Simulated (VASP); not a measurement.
```yaml
crystal:
  lattice:
    - [0.00000, 3.06297, 3.06297]
    - [3.06297, 0.00000, 3.06297]
    - [3.06297, 3.06297, 0.00000]
  atoms:
    - { symbol: Cd, position: [0.00000, 0.00000, 0.00000] }
    - { symbol: Se, position: [0.25000, 0.25000, 0.25000] }
```

Level of theory: r2SCAN meta-GGA, VASP's PBE PAW potentials (set 64) (plane waves; VASP). Settings: 480 eV cut-off, 10×10×10 Γ-centred mesh, Gaussian smearing of 0.050 eV, potentials Cd Se.

Each row applies one change to this cell, which was relaxed at other settings and keeps the small stress of the first row; at a fixed cut-off the stress holds a Pulay part, so it need not integrate to ΔE exactly. Stress is in GPa, positive when the cell is compressed; gaps are those on the k-mesh, and 0.00 means metallic.

```
change                      ΔE (meV/atom)    σxx    σyy    σzz  largest shear component, with its sign (GPa)  gap (eV)
--------------------------  -------------  -----  -----  -----  --------------------------------------------  --------
none                                  0.0   0.41   0.41   0.41                                          0.00      1.04
isotropic strain of +0.5 %           -0.1  -0.36  -0.36  -0.36                                          0.00      1.00
isotropic strain of -0.5 %            2.3   1.25   1.25   1.25                                          0.00      1.07
isotropic strain of +1.0 %            1.8  -1.08  -1.08  -1.08                                          0.00      0.97
isotropic strain of -1.0 %            6.9   2.15   2.15   2.15                                          0.00      1.11
isotropic strain of +1.5 %            5.6  -1.75  -1.75  -1.75                                          0.00      0.94
isotropic strain of -1.5 %           13.8   3.11   3.11   3.11                                          0.00      1.14
isotropic strain of +2.0 %           11.3  -2.37  -2.37  -2.37                                          0.00      0.90
isotropic strain of -2.0 %           23.3   4.15   4.15   4.15                                          0.00      1.17
isotropic strain of +2.5 %           18.7  -2.94  -2.94  -2.94                                          0.00      0.87
isotropic strain of -2.5 %           35.4   5.26   5.26   5.26                                          0.00      1.21
isotropic strain of +3.0 %           27.7  -3.47  -3.47  -3.47                                          0.00      0.84
isotropic strain of -3.0 %           50.4   6.45   6.45   6.45                                          0.00      1.24
```

Failed runs are left out, and for metals the shear rows, which the mesh's noise covers.

The compound is CdSe in the zinc blende structure, whereas wurtzite is the usual form.
